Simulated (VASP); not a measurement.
# MgB2 with PBEsol + D3(BJ): from relaxation to properties, part 4 of 5

What structure and properties does PBEsol + D3(BJ) give MgB2, and how near are they to the measured ones? Left out of this account: at least 7 further runs (self-consistent run: it repeats an earlier run and gave the same numbers). The start is a cell from a database of measured crystal structures.

VASP 6.6.1; PBEsol with D3(BJ); plane waves and PAW (Mg, B).

So far. Step 5 (Band structure (PBEsol + D3(BJ))): Of the bands kept, 3 cross the Fermi level on this path. Step 6 (Density of states (PBEsol + D3(BJ))): The finer mesh and the other smearing move the Fermi level by +0.10 eV from the 7×7×6 run, one measure of the sampling error in the zero of the bands above. Of the states within 0.3 eV of the Fermi level, the largest shares in the PAW spheres are B p 47 %. The rest lies in smaller channels or between the spheres.

### 7. Zone-centre phonons (PBEsol + D3(BJ))

Zone-centre modes test whether the atoms sit at a minimum within this cell. IBRION = 6 takes the force constants from differences of forces between displaced cells, so the forces must be tight.

INCAR

```
SYSTEM = MgB2
PREC = Accurate
ENCUT = 420
EDIFF = 1E-08
NELM = 100
ISMEAR = 1
SIGMA = 0.2
LREAL = .FALSE.
ALGO = Normal
GGA = PS
IVDW = 12
NBANDS = 10
LORBIT = 11
LWAVE = .FALSE.
LCHARG = .FALSE.
KPAR = 2
IBRION = 6
NFREE = 2
POTIM = 0.015
ISIF = 2
NSW = 1
```

POSCAR

```
MgB2
1.0
    3.0367461370      0.0000000000      0.0000000000
   -1.5183730685      2.6298992995      0.0000000000
    0.0000000000      0.0000000000      3.4654839979
Mg B
1 2
Direct
    0.0000000000      0.0000000000      0.0000000000
    0.3333333333      0.6666666667      0.5000000000
    0.6666666667      0.3333333333      0.5000000000
```

KPOINTS

```
Automatic mesh
0
Gamma
15 15 11
0 0 0
```

PAW data sets: Mg and B (PBE family, release 64).

Command:

```bash
mpirun -np 2 vasp_std
```

Log:

```text
[... set-up lines as in an earlier step ...]
 entering main loop
       N       E                     dE             d eps       ncg     rms          rms(c)
DAV:   1    -0.287784423152E+00   -0.28778E+00   -0.34283E+03  3576   0.562E+02
DAV:   2    -0.175067470592E+02   -0.17219E+02   -0.16217E+02  4236   0.981E+01
DAV:   3    -0.178953010982E+02   -0.38855E+00   -0.38687E+00  4186   0.126E+01
DAV:   4    -0.178961619379E+02   -0.86084E-03   -0.86074E-03  4082   0.626E-01
DAV:   5    -0.178961646710E+02   -0.27331E-05   -0.27329E-05  3914   0.345E-02    0.537E+00
DAV:   6    -0.164571766872E+02    0.14390E+01   -0.19516E+00  3600   0.679E+00    0.252E+00
DAV:   7    -0.162145644689E+02    0.24261E+00   -0.94933E-01  3670   0.475E+00    0.770E-01
DAV:   8    -0.162174493924E+02   -0.28849E-02   -0.10207E-01  3508   0.181E+00    0.397E-01
DAV:   9    -0.162078445252E+02    0.96049E-02   -0.23106E-02  3532   0.733E-01    0.619E-02
DAV:  10    -0.162077575517E+02    0.86974E-04   -0.11077E-03  4198   0.198E-01    0.212E-02
DAV:  11    -0.162077513869E+02    0.61648E-05   -0.54946E-05  3654   0.455E-02    0.514E-03
DAV:  12    -0.162077498188E+02    0.15681E-05   -0.82107E-06  3644   0.141E-02    0.152E-03
DAV:  13    -0.162077497817E+02    0.37092E-07   -0.26094E-07  3718   0.320E-03    0.323E-04
DAV:  14    -0.162077497806E+02    0.10953E-08   -0.21779E-08  3706   0.879E-04
   1 F= -.16947192E+02 E0= -.16946622E+02  d E =-.171003E-02
 Found     4 degrees of freedom:
 Finite differences POTIM= 0.01500 DOF=   4
 bond charge predicted
       N       E                     dE             d eps       ncg     rms          rms(c)
DAV:   1    -0.162071494720E+02    0.60031E-03   -0.99626E-03  7892   0.699E-01    0.210E-02
DAV:   2    -0.162071516188E+02   -0.21467E-05   -0.94094E-05  9776   0.753E-02    0.120E-02
DAV:   3    -0.162071502663E+02    0.13524E-05   -0.11175E-05  9390   0.190E-02    0.184E-03
DAV:   4    -0.162071503759E+02   -0.10957E-06   -0.49023E-07  9102   0.526E-03    0.108E-03
DAV:   5    -0.162071504154E+02   -0.39458E-07   -0.27750E-08  9802   0.120E-03    0.847E-05
DAV:   6    -0.162071504158E+02   -0.42581E-09   -0.10905E-09  4938   0.229E-04
   2 F= -.16946593E+02 E0= -.16946023E+02  d E =-.170841E-02
[...]
3 F= -.16946593E+02 E0= -.16946023E+02  d E =-.170841E-02
[...]
4 F= -.16946303E+02 E0= -.16945731E+02  d E =-.171702E-02
[...]
5 F= -.16946303E+02 E0= -.16945731E+02  d E =-.171701E-02
[...]
6 F= -.16946147E+02 E0= -.16945571E+02  d E =-.172789E-02
[...]
7 F= -.16946147E+02 E0= -.16945571E+02  d E =-.172782E-02
[...]
8 F= -.16945873E+02 E0= -.16945305E+02  d E =-.170415E-02
 Finite differences progress:
  Degree of freedom:   4/  4
  Displacement:        1/  2
  Total:               7/  8
 bond charge predicted
       N       E                     dE             d eps       ncg     rms          rms(c)
DAV:   1    -0.162080350702E+02   -0.16049E-02   -0.62686E-01  5158   0.525E+00    0.184E-01
DAV:   2    -0.162067141022E+02    0.13210E-02   -0.65046E-03  5928   0.544E-01    0.869E-02
DAV:   3    -0.162064242193E+02    0.28988E-03   -0.14801E-03  6402   0.204E-01    0.183E-02
DAV:   4    -0.162064295754E+02   -0.53560E-05   -0.59065E-05  5812   0.579E-02    0.771E-03
DAV:   5    -0.162064301452E+02   -0.56981E-06   -0.13552E-06  6792   0.755E-03    0.156E-03
DAV:   6    -0.162064301685E+02   -0.23283E-07   -0.96121E-08  5830   0.192E-03    0.375E-04
DAV:   7    -0.162064301669E+02    0.15683E-08   -0.10406E-08  3564   0.625E-04
   9 F= -.16945873E+02 E0= -.16945305E+02  d E =-.170414E-02
 Finite differences progress:
  Degree of freedom:   4/  4
  Displacement:        2/  2
  Total:               8/  8
```

It took 83 s on 2 MPI ranks of Intel Xeon 6975P-C (Granite Rapids), shared host; peak memory 0.78 GiB; 2 min of CPU time.

From OUTCAR (step 7):

```text
   k-points           NKPTS =    162   k-points in BZ     NKDIM =    162   number of bands    NBANDS=     10

   NELECT =       8.0000    total number of electrons

 Edisp (eV)   -0.73944

 E-fermi :   5.5070

 k-point     1 :       0.0000    0.0000    0.0000
  band No.  band energies     occupation
      1      -7.1526      2.00000
      2       2.5094      2.00000
      3       5.9491     -0.00764
      4       5.9491     -0.00764
      5       7.2992     -0.00000
      6      12.0238      0.00000
      7      12.0238      0.00000
    ...

 Edisp (eV)   -0.73944

  Total       0.09335     0.09335    -0.12651     0.00000     0.00000     0.00000
  in kB       5.40416     5.40416    -7.32337     0.00000     0.00000     0.00000
  external pressure =        1.16 kB  Pullay stress =        0.00 kB

 POSITION                                       TOTAL-FORCE (eV/Angst)
 -----------------------------------------------------------------------------------
      0.00000      0.00000      0.00000         0.000000     -0.000000     -0.059290
     -0.00000      1.75327      1.71774        -0.000000     -0.000000      0.175921
      1.51837      0.87663      1.73274        -0.000000      0.000000     -0.116631
 -----------------------------------------------------------------------------------
    total drift:                               -0.000000     -0.000000      0.000005

  FREE ENERGIE OF THE ION-ELECTRON SYSTEM (eV)
  ---------------------------------------------------
  free  energy   TOTEN  =       -16.9458730892 eV

  energy  without entropy=      -16.9441689528  energy(sigma->0) =      -16.94530504

 Eigenvectors and eigenvalues of the dynamical matrix
 ----------------------------------------------------

   1 f  =   20.997602 THz   131.931826 2PiTHz  700.404620 cm-1    86.839066 meV
             X         Y         Z           dx          dy          dz
      0.000000  0.000000  0.000000    -0.000000    0.000000    0.000000
     -0.000000  1.753266  1.732742    -0.000000    0.000000   -0.707107
      1.518373  0.876633  1.732742     0.000000   -0.000000    0.707107

   2 f  =   18.939923 THz   119.003044 2PiTHz  631.767815 cm-1    78.329191 meV
             X         Y         Z           dx          dy          dz
      0.000000  0.000000  0.000000     0.000000    0.000000   -0.000000
     -0.000000  1.753266  1.732742     0.000021    0.707107    0.000000
      1.518373  0.876633  1.732742    -0.000021   -0.707107   -0.000000

   3 f  =   18.939923 THz   119.003044 2PiTHz  631.767815 cm-1    78.329191 meV
             X         Y         Z           dx          dy          dz
      0.000000  0.000000  0.000000     0.000000   -0.000000    0.000000
     -0.000000  1.753266  1.732742    -0.707107    0.000021   -0.000000
      1.518373  0.876633  1.732742     0.707107   -0.000021   -0.000000

   4 f  =   12.993418 THz    81.640056 2PiTHz  433.413787 cm-1    53.736437 meV
             X         Y         Z           dx          dy          dz
      0.000000  0.000000  0.000000    -0.000000   -0.000000    0.686108
     -0.000000  1.753266  1.732742     0.000000    0.000000   -0.514420
      1.518373  0.876633  1.732742     0.000000    0.000000   -0.514420

   5 f  =   10.671131 THz    67.048695 2PiTHz  355.950621 cm-1    44.132233 meV
             X         Y         Z           dx          dy          dz
      0.000000  0.000000  0.000000     0.000026   -0.686178    0.000000
     -0.000000  1.753266  1.732742    -0.000020    0.514373    0.000000
      1.518373  0.876633  1.732742    -0.000020    0.514373    0.000000

   6 f  =   10.671131 THz    67.048695 2PiTHz  355.950621 cm-1    44.132233 meV
             X         Y         Z           dx          dy          dz
      0.000000  0.000000  0.000000    -0.686178   -0.000026   -0.000000
     -0.000000  1.753266  1.732742     0.514373    0.000020    0.000000
      1.518373  0.876633  1.732742     0.514373    0.000020    0.000000

   7 f/i=    0.000528 THz     0.003315 2PiTHz    0.017596 cm-1     0.002182 meV
             X         Y         Z           dx          dy          dz
      0.000000  0.000000  0.000000     0.180349   -0.704723   -0.000000
     -0.000000  1.753266  1.732742     0.120294   -0.470053   -0.000000
      1.518373  0.876633  1.732742     0.120294   -0.470053   -0.000000

   8 f/i=    0.000528 THz     0.003315 2PiTHz    0.017596 cm-1     0.002182 meV
             X         Y         Z           dx          dy          dz
      0.000000  0.000000  0.000000    -0.704723   -0.180349   -0.000000
     -0.000000  1.753266  1.732742    -0.470053   -0.120294   -0.000000
      1.518373  0.876633  1.732742    -0.470053   -0.120294   -0.000000

   9 f/i=    0.000612 THz     0.003842 2PiTHz    0.020398 cm-1     0.002529 meV
             X         Y         Z           dx          dy          dz
      0.000000  0.000000  0.000000     0.000000    0.000000   -0.727500
     -0.000000  1.753266  1.732742     0.000000    0.000000   -0.485151
      1.518373  0.876633  1.732742     0.000000    0.000000   -0.485151

 ELASTIC MODULI CONTR FROM IONIC RELAXATION (kBar)
 Direction    XX          YY          ZZ          XY          YZ          ZX
 --------------------------------------------------------------------------------
 XX        -175.3963    175.3963      0.0000     -0.0000      0.0000      0.0000
 YY         175.3963   -175.3963     -0.0000      0.0000      0.0000      0.0000
 ZZ           0.0000     -0.0000     -0.0000      0.0000      0.0000      0.0000
 XY          -0.0000      0.0000      0.0000   -175.3963      0.0000      0.0000
 YZ           0.0000      0.0000      0.0000      0.0000      0.0000      0.0000
 ZX           0.0000      0.0000      0.0000      0.0000      0.0000      0.0000
 --------------------------------------------------------------------------------

[... 6 parts as in an earlier step ...]

[... 10 further parts left out ...]
```

CONTCAR:

```
MgB2
   1.00000000000000
     3.0367461370000002    0.0000000000000000    0.0000000000000000
    -1.5183730685000001    2.6298992994999999    0.0000000000000000
     0.0000000000000000    0.0000000000000000    3.4654839978999998
  Mg              B
     1     2
Direct
     0.0000000000000000    0.0000000000000000    0.0000000000000000
     0.3333333332999970    0.6666666667000029    0.4956716002702393
     0.6666666667000030    0.3333333332999970    0.5000000000000000
```

The last energy, forces, stress and levels in OUTCAR belong to the last displaced cell, not to the cell of POSCAR.

This step gave:

- bands: 10
- irreducible k-points: 162
- pressure of the cell: 0.1096 GPa
- largest force of the cell: 0 eV/Å

Modes at Γ, with each element's share of the kinetic energy:

```csv
mode,frequency (cm⁻¹),symmetry,Mg %,B %
1,0.0,acoustic,53,47
2,0.0,acoustic,53,47
3,0.0,acoustic,53,47
4,356.0,E1u,47,53
5,356.0,E1u,47,53
6,433.4,A2u,47,53
7,631.8,E2g,0,100
8,631.8,E2g,0,100
9,700.4,Bg,0,100
```

Displacements in mode 5 (356.0 cm⁻¹), the largest set to 1:
```
Mg1  0.00 -0.89  0.00
B2   0.00  1.00  0.00
B3   0.00  1.00  0.00
```

Displacements in mode 8 (631.8 cm⁻¹), the largest set to 1:
```
Mg1  0.00  0.00  0.00
B2   0.00  1.00  0.00
B3   0.00 -1.00  0.00
```

The three acoustic modes come out at zero, and all others are real. By the characters of their eigenvectors the optical modes sort into (cm⁻¹) Raman active: E2g 632; infrared active: E1u 356, A2u 433; silent: Bg 700. B labels carry no number here, since it depends on the setting of the axes. With a centre of inversion no mode is active in both.

### 8. Volume scan with PBEsol + D3(BJ)

An equation of state needs energies on both sides of the minimum, all on one mesh and cutoff.

INCAR

```
SYSTEM = MgB2
PREC = Accurate
ENCUT = 420
EDIFF = 1E-06
NELM = 100
ISMEAR = 0
SIGMA = 0.05
LREAL = .FALSE.
ALGO = Normal
GGA = PS
IVDW = 12
NBANDS = 10
LORBIT = 11
LWAVE = .FALSE.
LCHARG = .FALSE.
KPAR = 2
ISIF = 2
```

POSCAR

```
MgB2
1.0
    2.9747543315      0.0000000000      0.0000000000
   -1.4873771658      2.5762128211      0.0000000000
    0.0000000000      0.0000000000      3.3947399843
Mg B
1 2
Direct
    0.0000000000      0.0000000000      0.0000000000
    0.3333333333      0.6666666667      0.5000000000
    0.6666666667      0.3333333333      0.5000000000
```

KPOINTS

```
Automatic mesh
0
Gamma
7 7 6
0 0 0
```

Command:

```bash
mpirun -np 2 vasp_std
```

Log:

```text
[... set-up lines as in an earlier step ...]
 entering main loop
       N       E                     dE             d eps       ncg     rms          rms(c)
DAV:   1    -0.363458339742E+00   -0.36346E+00   -0.35403E+03   706   0.576E+02
DAV:   2    -0.175737461280E+02   -0.17210E+02   -0.16028E+02   864   0.980E+01
DAV:   3    -0.179387012303E+02   -0.36496E+00   -0.36452E+00   850   0.123E+01
DAV:   4    -0.179394397782E+02   -0.73855E-03   -0.73848E-03   804   0.585E-01
DAV:   5    -0.179394414870E+02   -0.17088E-05   -0.17085E-05   790   0.282E-02    0.569E+00
DAV:   6    -0.163698346733E+02    0.15696E+01   -0.20849E+00   688   0.725E+00    0.265E+00
DAV:   7    -0.161200627270E+02    0.24977E+00   -0.98773E-01   712   0.495E+00    0.829E-01
DAV:   8    -0.161165207801E+02    0.35419E-02   -0.92028E-02   690   0.177E+00    0.295E-01
DAV:   9    -0.161112748834E+02    0.52459E-02   -0.13268E-02   716   0.578E-01    0.560E-02
DAV:  10    -0.161112183523E+02    0.56531E-04   -0.11653E-03   780   0.193E-01    0.266E-02
DAV:  11    -0.161111910032E+02    0.27349E-04   -0.13216E-04   698   0.658E-02    0.224E-03
DAV:  12    -0.161111909027E+02    0.10054E-06   -0.24120E-06   764   0.103E-02
   1 F= -.16898670E+02 E0= -.16898589E+02  d E =-.162434E-03
```

The job ended after 2.6 s (2 MPI ranks; peak memory 0.26 GiB).

OUTCAR, selected parts (step 8):

```text
   ENCUT  =  420.0 eV  30.87 Ry    5.56 a.u.   4.97  4.97  5.67*2*pi/ulx,y,z

   NELECT =       8.0000    total number of electrons

 E-fermi :   5.8425

 k-point     1 :       0.0000    0.0000    0.0000
  band No.  band energies     occupation
      1      -7.0873      2.00000
      2       2.8360      2.00000
      3       6.4304      0.00000
      4       6.4304      0.00000
      5       7.9144      0.00000
      6      12.7475      0.00000
      7      12.7475      0.00000
    ...

 Edisp (eV)   -0.78748

  Total       2.09237     2.09237     1.36859    -0.00000     0.00000     0.00000
  in kB     128.85763   128.85763    84.28383    -0.00000     0.00000     0.00000
  external pressure =      114.00 kB  Pullay stress =        0.00 kB

 POSITION                                       TOTAL-FORCE (eV/Angst)
 -----------------------------------------------------------------------------------
      0.00000      0.00000      0.00000         0.000000      0.000000      0.000000
     -0.00000      1.71748      1.69737         0.000000     -0.000000     -0.000000
      1.48738      0.85874      1.69737        -0.000000      0.000000      0.000000
 -----------------------------------------------------------------------------------
    total drift:                                0.000000     -0.000000     -0.000000

  FREE ENERGIE OF THE ION-ELECTRON SYSTEM (eV)
  ---------------------------------------------------
  free  energy   TOTEN  =       -16.8986699198 eV

  energy  without entropy=      -16.8985074859  energy(sigma->0) =      -16.89858870

[... 3 parts as in an earlier step ...]

[... 13 further parts left out ...]
```

The scan keeps the cell's shape and the fractional positions fixed.

This step gave:

- SCF cycles: 12
- irreducible k-points: 32
- free energy (TOTEN): -16.90 eV
- energy at zero smearing: -16.90 eV
- Fermi energy: 5.843 eV
- pressure: 11.40 GPa

The pressure here is 11.40 GPa.

### 9. Volume scan with PBEsol + D3(BJ) (run 2)

INCAR is that of step 8.

POSCAR

```
MgB2
1.0
    2.9957039959      0.0000000000      0.0000000000
   -1.4978519979      2.5943557627      0.0000000000
    0.0000000000      0.0000000000      3.4186473916
Mg B
1 2
Direct
    0.0000000000      0.0000000000      0.0000000000
    0.3333333333      0.6666666667      0.5000000000
    0.6666666667      0.3333333333      0.5000000000
```

KPOINTS is that of step 8.

Command:

```bash
mpirun -np 2 vasp_std
```

Log:

```text
[... set-up lines as in an earlier step ...]
 entering main loop
       N       E                     dE             d eps       ncg     rms          rms(c)
DAV:   1    -0.177708477177E+01   -0.17771E+01   -0.33997E+03   736   0.556E+02
DAV:   2    -0.175698149771E+02   -0.15793E+02   -0.14905E+02   804   0.939E+01
DAV:   3    -0.179355279346E+02   -0.36571E+00   -0.36487E+00   794   0.118E+01
DAV:   4    -0.179363437907E+02   -0.81586E-03   -0.81578E-03   818   0.591E-01
DAV:   5    -0.179363466520E+02   -0.28613E-05   -0.28616E-05   814   0.337E-02    0.558E+00
DAV:   6    -0.164108578656E+02    0.15255E+01   -0.20404E+00   694   0.710E+00    0.260E+00
DAV:   7    -0.161686061351E+02    0.24225E+00   -0.95924E-01   704   0.483E+00    0.812E-01
DAV:   8    -0.161650551078E+02    0.35510E-02   -0.86323E-02   684   0.171E+00    0.293E-01
DAV:   9    -0.161600947652E+02    0.49603E-02   -0.12483E-02   730   0.555E-01    0.550E-02
DAV:  10    -0.161600681991E+02    0.26566E-04   -0.13283E-03   758   0.200E-01    0.313E-02
DAV:  11    -0.161600232267E+02    0.44972E-04   -0.19098E-04   708   0.766E-02    0.195E-03
DAV:  12    -0.161600233720E+02   -0.14525E-06   -0.22123E-06   754   0.110E-02
   1 F= -.16930831E+02 E0= -.16930688E+02  d E =-.286193E-03
```

Run time: 2.4 s. Hardware: 2 MPI ranks; peak memory 0.26 GiB; 2.6 s of CPU time.

From OUTCAR (step 9):

```text
   ENCUT  =  420.0 eV  30.87 Ry    5.56 a.u.   5.01  5.01  5.71*2*pi/ulx,y,z

   NELECT =       8.0000    total number of electrons

 E-fermi :   5.6843

 k-point     1 :       0.0000    0.0000    0.0000
  band No.  band energies     occupation
      1      -7.1158      2.00000
      2       2.7209      2.00000
      3       6.2546      0.00000
      4       6.2546      0.00000
      5       7.7064      0.00000
      6      12.4900      0.00000
      7      12.4900      0.00000
    ...

 Edisp (eV)   -0.77081

  Total       1.35360     1.35360     0.89234     0.00000    -0.00000    -0.00000
  in kB      81.62408    81.62408    53.80945     0.00000    -0.00000    -0.00000
  external pressure =       72.35 kB  Pullay stress =        0.00 kB

 POSITION                                       TOTAL-FORCE (eV/Angst)
 -----------------------------------------------------------------------------------
      0.00000      0.00000      0.00000         0.000000     -0.000000      0.000000
     -0.00000      1.72957      1.70932        -0.000000      0.000000     -0.000000
      1.49785      0.86479      1.70932        -0.000000     -0.000000      0.000000
 -----------------------------------------------------------------------------------
    total drift:                                0.000000     -0.000000     -0.000000

  FREE ENERGIE OF THE ION-ELECTRON SYSTEM (eV)
  ---------------------------------------------------
  free  energy   TOTEN  =       -16.9308308194 eV

  energy  without entropy=      -16.9305446264  energy(sigma->0) =      -16.93068772

[... 4 parts as in an earlier step ...]

[... 12 further parts left out ...]
```

Numbers from this step:

```yaml
free_energy_toten: -16.93 eV
energy_at_zero_smearing: -16.93 eV
fermi_energy: 5.684 eV
pressure: 7.235 GPa
```

The pressure falls from 11.40 to 7.24 GPa.

The run ends at a pressure of 7.24 GPa.

[end of part 4 of 5]

[Lines on the potential files, build, host, timing and source positions are cut from VASP's logs without a mark.]

[Logs are printed without paths, hosts, clocks, repeated set-up lines and the standing remarks that a program may print on its own settings, such as how far it seeks lower states.]

[Hosts, paths, dates, database ids (printed as entryN), source tags and the programs' standing remarks are cut or masked in the printed files.]

[A measured line is paired with the nearest computed mode of its activity, which favours agreement.]

[In band tables of VASP the shares of atoms and orbitals are scaled to a sum of 1 inside the atoms' spheres.]
